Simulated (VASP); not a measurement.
All values below come from LDA (Ceperley-Alder, Perdew-Zunger), VASP's LDA PAW potentials (set 64) (plane waves; VASP).

VASP ran on this input.

POSCAR:
```
Os
1.0
  1.3598538495  -2.3553356098   0.0000000000
  1.3598538495   2.3553356098   0.0000000000
  0.0000000000   0.0000000000   4.2871411789
Os
2
Cart
  1.3598538495   0.7851134402   1.0717852947
  1.3598538495  -0.7851134402   3.2153558842
```

### INCAR
```
SYSTEM = Os
PREC = Accurate
SIGMA = 0.05
ICHARG = 11
ALGO = Normal   ! blocked Davidson
NELM = 100   ! most electronic steps
LORBIT = 11   ! lm-projected
LCHARG = .FALSE.
LASPH = .TRUE.
ISMEAR = 0
LMAXMIX = 6   ! l cut-off of mixed one-centre charges
EDIFF = 1E-7   ! SCF stop (eV)
ENCUT = 400   ! plane-wave cut-off (eV)
LREAL = .FALSE.
LWAVE = .FALSE.
```

KPOINTS:
```
k-points along high-symmetry lines
10
Line-mode
Reciprocal
  0.000000   0.000000   0.000000 ! GAMMA
  0.000000   0.500000   0.000000 ! M

  0.000000   0.500000   0.000000 ! M
 -0.333333   0.666667   0.000000 ! K

 -0.333333   0.666667   0.000000 ! K
  0.000000   0.000000   0.000000 ! GAMMA

  0.000000   0.000000   0.000000 ! GAMMA
  0.000000   0.000000   0.500000 ! A

  0.000000   0.000000   0.500000 ! A
  0.000000   0.500000   0.500000 ! L

  0.000000   0.500000   0.500000 ! L
 -0.333333   0.666667   0.500000 ! H

 -0.333333   0.666667   0.500000 ! H
  0.000000   0.000000   0.500000 ! A

  0.000000   0.500000   0.500000 ! L
  0.000000   0.500000   0.000000 ! M

 -0.333333   0.666667   0.500000 ! H
 -0.333333   0.666667   0.000000 ! K
```

POTCAR, in this order: Os (LDA.64 set). Program: vasp_std. Read from the step before: CHGCAR.

The resulting files:

OSZICAR:
```
       N       E                     dE             d eps       ncg     rms          rms(c)
DAV:   1     0.801620370850E+02    0.80162E+02   -0.67333E+03  2168   0.103E+03
DAV:   2    -0.203730249047E+02   -0.10054E+03   -0.90383E+02  2440   0.356E+02
DAV:   3    -0.253891008725E+02   -0.50161E+01   -0.47672E+01  2456   0.671E+01
DAV:   4    -0.254739875664E+02   -0.84887E-01   -0.84480E-01  2412   0.855E+00
DAV:   5    -0.254751039433E+02   -0.11164E-02   -0.11163E-02  2444   0.786E-01
DAV:   6    -0.254751385904E+02   -0.34647E-04   -0.34647E-04  2512   0.107E-01
DAV:   7    -0.254751396467E+02   -0.10564E-05   -0.10559E-05  2460   0.156E-02
DAV:   8    -0.254751396936E+02   -0.46861E-07   -0.46988E-07  1988   0.286E-03
   1 F= -.25475140E+02 E0= -.25474571E+02  d E =-.113820E-02
```

File OUTCAR:
```
 val. band max:        9.7895576377   @ k =  -0.3333   0.6667   0.2778

 cond. band min:       9.8547029831   @ k =   0.0000   0.0000   0.0000



 k-point     1 :       0.0000    0.0000    0.0000
  band No.  band energies     occupation
      1      -1.3546      2.00000
      2       1.7390      2.00000
      3       6.5164      2.00000
      4       6.5164      2.00000
      5       6.8051      2.00000
      6       7.3874      2.00000
      7       7.3874      2.00000
      8       8.0372      2.00000
      9       8.0372      2.00000
     10       9.8547      0.67010
     11      11.3969      0.00000
     12      11.3970      0.00000

 k-point     2 :       0.0000    0.0556    0.0000
  band No.  band energies     occupation
      1      -1.2264      2.00000
      2       1.8528      2.00000
      3       6.2280      2.00000
      4       6.6292      2.00000
      5       7.0588      2.00000
      6       7.3103      2.00000
      7       7.4930      2.00000
      8       7.8862      2.00000
      9       7.9443      2.00000
     10       9.1932      2.00000
     11      11.4632      0.00000
     12      12.2435      0.00000

 k-point     3 :       0.0000    0.1111    0.0000
  band No.  band energies     occupation
      1      -0.8527      2.00000
      2       2.1712      2.00000
      3       5.7970      2.00000
      4       6.9636      2.00000
      5       7.0750      2.00000
      6       7.2958      2.00000
      7       7.4632      2.00000
      8       7.6982      2.00000
      9       7.8047      2.00000
     10       8.4888      2.00000
     11      11.6315      0.00000
     12      13.6479      0.00000

 k-point     4 :       0.0000    0.1667    0.0000
  band No.  band energies     occupation
      1      -0.2687      2.00000
      2       2.6079      2.00000
      3       5.3903      2.00000
      4       6.3649      2.00000
      5       6.8048      2.00000
      6       7.3667      2.00000
      7       7.5059      2.00000
...
```

The density is held fixed in this step, so its total energy and stress have no physical meaning. Os is a metal: the "val. band max" and "cond. band min" in OUTCAR are only the states on this path nearest to the Fermi level, not the edges of a gap. The occupations, too, come from the path's k-points alone, not from a full mesh. Unless said otherwise, spin-orbit coupling is left out, though it shifts the bands of the heavy elements here.

The compound is Os in the hcp structure. It was relaxed first.
